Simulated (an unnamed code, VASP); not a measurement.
# MoS2 (armchair MoS2 ribbon N=9 bare edges): VASP beside the unnamed code, part 2 of 3

Wanted: the spread between two codes on one cell, functional and k mesh. Of the first pair: The structure shown is the start of the unnamed-code relaxation below; VASP solves that cell, so the two are compared at the walk's first step.

VASP 6.6.1 and the unnamed code.

So far: Starting point; the unnamed code: relaxation, PBE.

**3. VASP: single point, PBE, start cell, pair 1**

Level of this step: PBE, zero-moment start; plane waves and PAW (Mo_sv, S) (VASP).

The same cell, functional, mesh and smearing now go to VASP, with its own data sets.

Lines of VASP's logs that name or quote its potential files are left out.

Input file INCAR:

```
SYSTEM = MoS2
PREC = Accurate
ENCUT = 400
EDIFF = 1E-06
NELM = 200
ISMEAR = -1
SIGMA = 0.05
LREAL = .FALSE.
ALGO = Normal
GGA = PE
NBANDS = 136
ISPIN = 2
MAGMOM = -0 -0 0 -0 -0 0 -0 -0 0 -0 -0 -0 -0 0 0 -0 -0 -0 -0 0 0 0 0 0 0 0 0
LASPH = .TRUE.
LMAXMIX = 4
LORBIT = 11
LWAVE = .FALSE.
LCHARG = .FALSE.
ISIF = 2
GGA_COMPAT = .FALSE.
KPAR = 4
```

Input file POSCAR:

```
MoS2
1.0
   19.7200000000      0.0000000000      0.0000000000
    0.0000000000     10.1200000000      0.0000000000
    0.0000000000      0.0000000000      5.5863876147
Mo S
9 18
Direct
    0.1859678499      0.5000000000      0.0218871314
    0.3382097870      0.5000000000      0.9943354065
    0.5000000000      0.5000000000      0.0011393767
    0.6617902130      0.5000000000      0.9943354065
    0.8140321501      0.5000000000      0.0218871314
    0.2534391481      0.5000000000      0.5083900717
    0.4194073022      0.5000000000      0.4995646905
    0.5805926978      0.5000000000      0.4995646905
    0.7465608519      0.5000000000      0.5083900717
    0.1728927485      0.6536566206      0.3242478190
    0.1728927485      0.3463433794      0.3242478190
    0.3366269777      0.6515640316      0.3343752938
    0.3366269777      0.3484359684      0.3343752938
    0.5000000000      0.6553076087      0.3339370858
    0.5000000000      0.3446923913      0.3339370858
    0.6633730223      0.6515640316      0.3343752938
    0.6633730223      0.3484359684      0.3343752938
    0.8271072515      0.6536566206      0.3242478190
    0.8271072515      0.3463433794      0.3242478190
    0.2583421400      0.6579226285      0.8286847099
    0.2583421400      0.3420773715      0.8286847099
    0.4194590264      0.6546645257      0.8333501578
    0.4194590264      0.3453354743      0.8333501578
    0.5805409736      0.6546645257      0.8333501578
    0.5805409736      0.3453354743      0.8333501578
    0.7416578600      0.6579226285      0.8286847099
    0.7416578600      0.3420773715      0.8286847099
```

Input file KPOINTS:

```
Automatic mesh
0
Gamma
1 1 11
0 0 0
```

Potentials, in the order of the species: Mo_sv and S (PBE family, release 64).

Started as:

```
$ mpirun -np 4 vasp_std
```

Numbers of over 12 decimals in the logs are rounded to 6 here.

Log:

```text
[banner, memory and clock lines left out]
running    4 mpi-ranks, on    1 nodes
 distrk:  each k-point on    1 cores,    4 groups
 distr:  one band on    1 cores,    1 groups

 POSCAR found type information on POSCAR MoS
 POSCAR found :  2 types and      27 ions
|                                                                             |
|               ----> ADVICE to this user running VASP <----                  |
|                                                                             |
|     You have a (more or less) 'large supercell' and for larger cells it     |
|     might be more efficient to use real-space projection operators.         |
|     Therefore, try LREAL= Auto in the INCAR file.                           |
|     Mind: For very accurate calculation, you might also keep the            |
|     reciprocal projection scheme (i.e. LREAL=.FALSE.).                      |
|                                                                             |

 LDA part: xc-table for (Slater+PW92), standard interpolation
 POSCAR, INCAR and KPOINTS ok, starting setup
 FFT: planning ... GRIDC
 FFT: planning ... GRID_SOFT
 FFT: planning ... GRID
 WAVECAR not read
 entering main loop
       N       E                     dE             d eps       ncg     rms          rms(c)
DAV:   1     0.173813592983E+04    0.17381E+04   -0.11000E+05  4144   0.119E+03
DAV:   2    -0.452597783191E+02   -0.17834E+04   -0.17444E+04  4128   0.306E+02
DAV:   3    -0.198119768110E+03   -0.15286E+03   -0.15065E+03  3712   0.818E+01
DAV:   4    -0.205443011987E+03   -0.73232E+01   -0.72744E+01  4384   0.161E+01
DAV:   5    -0.205641173339E+03   -0.19816E+00   -0.19766E+00  4296   0.283E+00    0.663E+01
DAV:   6    -0.194995022363E+03    0.10646E+02   -0.13658E+02  3576   0.288E+01    0.321E+01
DAV:   7    -0.198824458623E+03   -0.38294E+01   -0.15956E+02  3456   0.284E+01    0.231E+01
DAV:   8    -0.190736205889E+03    0.80883E+01   -0.32464E+01  3952   0.135E+01    0.128E+01
DAV:   9    -0.188867790566E+03    0.18684E+01   -0.10925E+01  4328   0.828E+00    0.629E+00
DAV:  10    -0.188652480198E+03    0.21531E+00   -0.19007E+00  4136   0.329E+00    0.325E+00
DAV:  11    -0.188646293110E+03    0.61871E-02   -0.21345E-01  4184   0.150E+00    0.217E+00
DAV:  12    -0.188642188471E+03    0.41046E-02   -0.17129E-01  4320   0.149E+00    0.142E+00
DAV:  13    -0.188622451927E+03    0.19737E-01   -0.10198E-01  4384   0.114E+00    0.726E-01
DAV:  14    -0.188620445535E+03    0.20064E-02   -0.14751E-02  4272   0.377E-01    0.378E-01
[...]
DAV:  21    -0.188623162116E+03   -0.62305E-04   -0.27571E-05  4144   0.146E-02    0.190E-02
DAV:  22    -0.188623189669E+03   -0.27553E-04   -0.27562E-06  2840   0.449E-03    0.121E-02
DAV:  23    -0.188623231140E+03   -0.41471E-04   -0.44844E-06  3176   0.444E-03    0.560E-03
DAV:  24    -0.188623260889E+03   -0.29749E-04   -0.20941E-06  2760   0.337E-03    0.339E-03
DAV:  25    -0.188623272628E+03   -0.11739E-04   -0.64265E-07  2376   0.206E-03    0.217E-03
DAV:  26    -0.188623279417E+03   -0.67889E-05   -0.44168E-07  2336   0.117E-03    0.146E-03
DAV:  27    -0.188623284315E+03   -0.48978E-05   -0.60774E-07  2480   0.106E-03    0.956E-04
DAV:  28    -0.188623284902E+03   -0.58658E-06   -0.11129E-07  2304   0.572E-04
   1 F= -.18862328E+03 E0= -.18862041E+03  d E =-.575137E-02  mag=    -0.0000
```

From OUTCAR (step 3):

```text
ion  position               nearest neighbor table
   1  0.186  0.500  0.022-  10 2.31  11 2.31  20 2.40  21 2.40   2 3.01   6 3.03   6 3.16
   2  0.338  0.500  0.994-  22 2.41  23 2.41  20 2.43  21 2.43  12 2.44  13 2.44   1 3.01   6 3.19
                             3 3.19   7 3.19   7 3.24   6 3.32
   3  0.500  0.500  0.001-  22 2.42  23 2.42  24 2.42  25 2.42  14 2.43  15 2.43   2 3.19   4 3.19
                             7 3.21   8 3.21   7 3.22   8 3.22
   4  0.662  0.500  0.994-  24 2.41  25 2.41  26 2.43  27 2.43  16 2.44  17 2.44   5 3.01   9 3.19
                             3 3.19   8 3.19   8 3.24   9 3.32
   5  0.814  0.500  0.022-  18 2.31  19 2.31  26 2.40  27 2.40   4 3.01   9 3.03   9 3.16
   6  0.253  0.500  0.508-  20 2.40  21 2.40  12 2.45  13 2.45  10 2.45  11 2.45   1 3.03   1 3.16
                             2 3.19   7 3.27   2 3.32
   7  0.419  0.500  0.500-  14 2.42  15 2.42  12 2.42  13 2.42  22 2.43  23 2.43   8 3.18   2 3.19
                             3 3.21   3 3.22   2 3.24   6 3.27
   8  0.581  0.500  0.500-  14 2.42  15 2.42  16 2.42  17 2.42  24 2.43  25 2.43   7 3.18   4 3.19
                             3 3.21   3 3.22   4 3.24   9 3.27
   9  0.747  0.500  0.508-  26 2.40  27 2.40  16 2.45  17 2.45  18 2.45  19 2.45   5 3.03   5 3.16
                             4 3.19   8 3.27   4 3.32
  10  0.173  0.654  0.324-   1 2.31   6 2.45
  11  0.173  0.346  0.324-   1 2.31   6 2.45
  12  0.337  0.652  0.334-   7 2.42   2 2.44   6 2.45
  13  0.337  0.348  0.334-   7 2.42   2 2.44   6 2.45
  14  0.500  0.655  0.334-   7 2.42   8 2.42   3 2.43
  15  0.500  0.345  0.334-   7 2.42   8 2.42   3 2.43
  16  0.663  0.652  0.334-   8 2.42   4 2.44   9 2.45
  17  0.663  0.348  0.334-   8 2.42   4 2.44   9 2.45
  18  0.827  0.654  0.324-   5 2.31   9 2.45
  19  0.827  0.346  0.324-   5 2.31   9 2.45
  20  0.258  0.658  0.829-   1 2.40   6 2.40   2 2.43
  21  0.258  0.342  0.829-   1 2.40   6 2.40   2 2.43
  22  0.419  0.655  0.833-   2 2.41   3 2.42   7 2.43
  23  0.419  0.345  0.833-   2 2.41   3 2.42   7 2.43
  24  0.581  0.655  0.833-   4 2.41   3 2.42   8 2.43
  25  0.581  0.345  0.833-   4 2.41   3 2.42   8 2.43
  26  0.742  0.658  0.829-   5 2.40   9 2.40   4 2.43
  27  0.742  0.342  0.829-   5 2.40   9 2.40   4 2.43

  LATTYP: Found a simple orthorhombic cell.
 ALAT       =     5.5863876147
 B/A-ratio  =     1.8115463333
 C/A-ratio  =     3.5300092582

 Subroutine GETGRP returns: Found  4 space group operations
 (whereof  4 operations were pure point group operations)

The static configuration has the point symmetry C_2v.

 Found      6 irreducible k-points:

   k-points           NKPTS =      6   k-points in BZ     NKDIM =      6   number of bands    NBANDS=    136

   dimension x,y,z NGX =   140 NGY =   70 NGZ =   36
   dimension x,y,z NGXF=   280 NGYF=  140 NGZF=   72

   ENCUT  =  400.0 eV  29.40 Ry    5.42 a.u.  32.16 16.50  9.11*2*pi/ulx,y,z

   NELECT =     234.0000    total number of electrons

 k-points in reciprocal lattice and weights: Automatic mesh
   0.00000000  0.00000000  0.00000000       0.091
   0.00000000  0.00000000  0.09090909       0.182
   0.00000000  0.00000000  0.18181818       0.182
   0.00000000  0.00000000  0.27272727       0.182
   0.00000000  0.00000000  0.36363636       0.182
   0.00000000  0.00000000  0.45454545       0.182

 average (electrostatic) potential at core
       1 -82.1015       2 -81.9941       3 -81.9302       4 -81.9941       5 -82.1015
       6 -81.8875       7 -81.9256       8 -81.9256       9 -81.8875      10 -90.9283
      11 -90.9283      12 -91.4912      13 -91.4912      14 -91.5465      15 -91.5465
      16 -91.4912      17 -91.4912      18 -90.9283      19 -90.9283      20 -91.6306
      21 -91.6306      22 -91.5756      23 -91.5756      24 -91.5756      25 -91.5756
      26 -91.6306      27 -91.6306

 E-fermi :   0.2137

 spin component 1
 k-point     1 :       0.0000    0.0000    0.0000
  band No.  band energies     occupation
    ...
    113      -0.3567      0.99999
    114      -0.3454      0.99999
    115      -0.3384      0.99998
    116      -0.1034      0.99824
    117      -0.0087      0.98843
    118       0.5006      0.00321
    119       0.5194      0.00221
    120       0.5222      0.00209
    121       0.5521      0.00115
    122       1.2958      0.00000
    ...

 k-point     2 :       0.0000    0.0000    0.0909
  band No.  band energies     occupation
    ...
    113      -0.3759      0.99999
    114      -0.3433      0.99999
    115      -0.3246      0.99998
    116      -0.1180      0.99869
    117      -0.0310      0.99257
    118       0.5203      0.00217
    119       0.5229      0.00206
    120       0.5298      0.00179
    121       0.5796      0.00066
    122       1.3314      0.00000
    ...

 k-point     3 :       0.0000    0.0000    0.1818
  band No.  band energies     occupation
    ...
    113      -0.4342      1.00000
    114      -0.3281      0.99998
    115      -0.2939      0.99996
[...]
119       0.5420      0.00141
    120       0.7425      0.00003
    121       0.7764      0.00001
    122       1.2969      0.00000
    ...

 k-point     5 :       0.0000    0.0000    0.3636
  band No.  band energies     occupation
    ...
    113      -0.6818      1.00000
    114      -0.2748      0.99994
    115      -0.2673      0.99993
    116      -0.1728      0.99956
    117      -0.1574      0.99940
    118       0.5513      0.00117
    119       0.5577      0.00103
    120       0.8612      0.00000
    121       0.8878      0.00000
    122       1.1848      0.00000
    ...

 k-point     6 :       0.0000    0.0000    0.4545
  band No.  band energies     occupation
    ...
    113      -0.8115      1.00000
    114      -0.2715      0.99994
    115      -0.2575      0.99992
    116      -0.1618      0.99945
    117      -0.1533      0.99935
    118       0.5555      0.00107
    119       0.5759      0.00071
    120       0.9475      0.00000
    121       0.9758      0.00000
    122       1.0817      0.00000
    ...

 spin component 2
 k-point     1 :       0.0000    0.0000    0.0000
  band No.  band energies     occupation
    ...
    113      -0.3567      0.99999
    114      -0.3454      0.99999
    115      -0.3384      0.99998
    116      -0.1034      0.99824
    117      -0.0087      0.98843
    118       0.5006      0.00321
    119       0.5194      0.00221
    120       0.5222      0.00209
    121       0.5521      0.00115
    122       1.2958      0.00000
    ...

  Total       -5.6588462     -6.6966614    -15.2282643      0.0000000      0.0000000      0.0000000
  in kB       -8.1324234     -9.6238851    -21.8847958      0.0000000      0.0000000      0.0000000
  external PRESSURE =     -13.2137014 kB  Pullay stress =       0.0000000 kB

  energy-cutoff  :      400.00
  volume of cell :     1114.86
      direct lattice vectors                 reciprocal lattice vectors
    19.720000000  0.000000000  0.000000000     0.050709939  0.000000000  0.000000000
     0.000000000 10.120000000  0.000000000     0.000000000  0.098814229  0.000000000
     0.000000000  0.000000000  5.586387615     0.000000000  0.000000000  0.179006555

 POSITION                                       TOTAL-FORCE (eV/Angst)
 -----------------------------------------------------------------------------------
      3.66729      5.06000      0.12227         0.187239      0.000000      0.425106
      6.66950      5.06000      5.55474        -0.022800      0.000000      0.108605
      9.86000      5.06000      0.00636         0.000000      0.000000      0.118507
     13.05050      5.06000      5.55474         0.022800      0.000000      0.108605
     16.05271      5.06000      0.12227        -0.187239      0.000000      0.425106
      4.99782      5.06000      2.84006        -0.040651      0.000000      0.066343
      8.27071      5.06000      2.79076         0.002818      0.000000      0.105292
     11.44929      5.06000      2.79076        -0.002818      0.000000      0.105292
     14.72218      5.06000      2.84006         0.040651      0.000000      0.066343
      3.40945      6.61501      1.81137         0.149412     -0.236461     -0.181928
      3.40945      3.50499      1.81137         0.149412      0.236461     -0.181928
      6.63828      6.59383      1.86795        -0.004603     -0.194366     -0.059837
      6.63828      3.52617      1.86795        -0.004603      0.194366     -0.059837
      9.86000      6.63171      1.86550         0.000000     -0.197275     -0.050742
      9.86000      3.48829      1.86550         0.000000      0.197275     -0.050742
     13.08172      6.59383      1.86795         0.004603     -0.194366     -0.059837
     13.08172      3.52617      1.86795         0.004603      0.194366     -0.059837
     16.31055      6.61501      1.81137        -0.149412     -0.236461     -0.181928
     16.31055      3.50499      1.81137        -0.149412      0.236461     -0.181928
      5.09451      6.65818      4.62935        -0.054089     -0.218453     -0.057459
      5.09451      3.46182      4.62935        -0.054089      0.218453     -0.057459
      8.27173      6.62521      4.65542         0.010525     -0.198308     -0.057705
      8.27173      3.49479      4.65542         0.010525      0.198308     -0.057705
     11.44827      6.62521      4.65542        -0.010525     -0.198308     -0.057705
     11.44827      3.49479      4.65542        -0.010525      0.198308     -0.057705
     14.62549      6.65818      4.62935         0.054089     -0.218453     -0.057459
     14.62549      3.46182      4.62935         0.054089      0.218453     -0.057459
 -----------------------------------------------------------------------------------
    total drift:                               -0.000000      0.000000     -0.000719

  FREE ENERGIE OF THE ION-ELECTRON SYSTEM (eV)
  ---------------------------------------------------
  free  energy   TOTEN  =      -188.6232849017 eV

  energy  without entropy=     -188.6175335336  energy(sigma->0) =     -188.62040922

 total charge
# of ion       s       p       d       tot
------------------------------------------
    1        2.284   6.157   3.907  12.348
    2        2.284   6.209   3.899  12.392
    3        2.285   6.210   3.904  12.400
    4        2.284   6.209   3.899  12.392
    5        2.284   6.157   3.907  12.348
    6        2.284   6.201   3.871  12.356
    7        2.283   6.208   3.899  12.390
    8        2.283   6.208   3.899  12.390
    9        2.284   6.201   3.871  12.356
   10        1.359   2.325   0.000   3.684
   11        1.359   2.325   0.000   3.684
   12        1.364   2.323   0.000   3.687
   13        1.364   2.323   0.000   3.687
   14        1.363   2.328   0.000   3.691
   15        1.363   2.328   0.000   3.691
   16        1.364   2.323   0.000   3.687
   17        1.364   2.323   0.000   3.687
   18        1.359   2.325   0.000   3.684
   19        1.359   2.325   0.000   3.684
   20        1.364   2.329   0.000   3.693
   21        1.364   2.329   0.000   3.693
   22        1.363   2.329   0.000   3.692
   23        1.363   2.329   0.000   3.692
   24        1.363   2.329   0.000   3.692
   25        1.363   2.329   0.000   3.692
   26        1.364   2.329   0.000   3.693
   27        1.364   2.329   0.000   3.693
--------------------------------------------------
tot         45.079  97.642  35.057 177.778

 magnetization (x)
# of ion       s       p       d       tot
------------------------------------------
    1        0.000   0.000   0.000   0.000
    2       -0.000  -0.000  -0.000  -0.000
    3       -0.000  -0.000   0.000   0.000
    4       -0.000  -0.000  -0.000  -0.000
    5        0.000   0.000   0.000   0.000
    6        0.000   0.000   0.000   0.000
    7       -0.000  -0.000   0.000   0.000
    8       -0.000  -0.000   0.000   0.000
    9        0.000   0.000   0.000   0.000
   10       -0.000  -0.000   0.000  -0.000
   11       -0.000  -0.000   0.000  -0.000
   12       -0.000   0.000   0.000   0.000
   13       -0.000   0.000   0.000   0.000
   14       -0.000  -0.000   0.000  -0.000
   15       -0.000  -0.000   0.000  -0.000
   16       -0.000   0.000   0.000   0.000
   17       -0.000   0.000   0.000   0.000
   18       -0.000  -0.000   0.000  -0.000
   19       -0.000  -0.000   0.000  -0.000
   20       -0.000  -0.000   0.000  -0.000
   21       -0.000  -0.000   0.000  -0.000
   22        0.000  -0.000   0.000  -0.000
   23        0.000  -0.000   0.000  -0.000
   24        0.000  -0.000   0.000  -0.000
   25        0.000  -0.000   0.000  -0.000
   26       -0.000  -0.000   0.000  -0.000
   27       -0.000  -0.000   0.000  -0.000
--------------------------------------------------
tot         -0.000  -0.000   0.000  -0.000

[... 2 further parts left out ...]
```

This run allows spin, but its moments start at zero, where symmetry between the spins tends to hold them, although Mo can carry a moment.

**4. Differences**

Known differences besides the potentials themselves: the cutoff is 420 eV in the unnamed code and 400 eV in VASP. Total energies have different zeros and are not compared.

Forces on 7 of the 27 atoms, those with the largest forces and the largest differences (eV/Å; atoms numbered as in POSCAR):

```
atom         unnamed x, y, z            VASP x, y, z
 Mo1     0.198, 0.000, 0.418     0.187, 0.000, 0.425
 Mo5    -0.198, 0.000, 0.418    -0.187, 0.000, 0.425
 S10   0.147, -0.230, -0.177   0.149, -0.236, -0.182
 S11    0.147, 0.230, -0.177    0.149, 0.236, -0.182
 S18  -0.147, -0.230, -0.177  -0.149, -0.236, -0.182
 S19   -0.147, 0.230, -0.177   -0.149, 0.236, -0.182
 S21   -0.058, 0.214, -0.058   -0.054, 0.218, -0.057
```

The forces differ by 3.8 meV/Å r.m.s., which is 2.7 % of the r.m.s. force of 0.140 eV/Å (both taken over all components). Moments aren't recorded for both runs of this pair, so they may hold unlike magnetic states.

**5. The unnamed code: relaxation, PBE**

This run makes the geometry at which the two programs are then compared.

The structure compared here is the end of the unnamed-code relaxation.

This is the run of step 2 again, met here at its other cell.

(Part 2 of 3 ends here.)

[Lines on the potential files, build, host, timing and source positions are cut from VASP's logs without a mark.]

[Logs are printed without paths, hosts, clocks, repeated set-up lines and the standing remarks that a program may print on its own settings, such as how far it seeks lower states.]

[Hosts, paths, dates, database ids (printed as entryN), source tags and the programs' standing remarks are cut or masked in the printed files.]

[VASP runs that did not converge can be left out without a line of their own.]
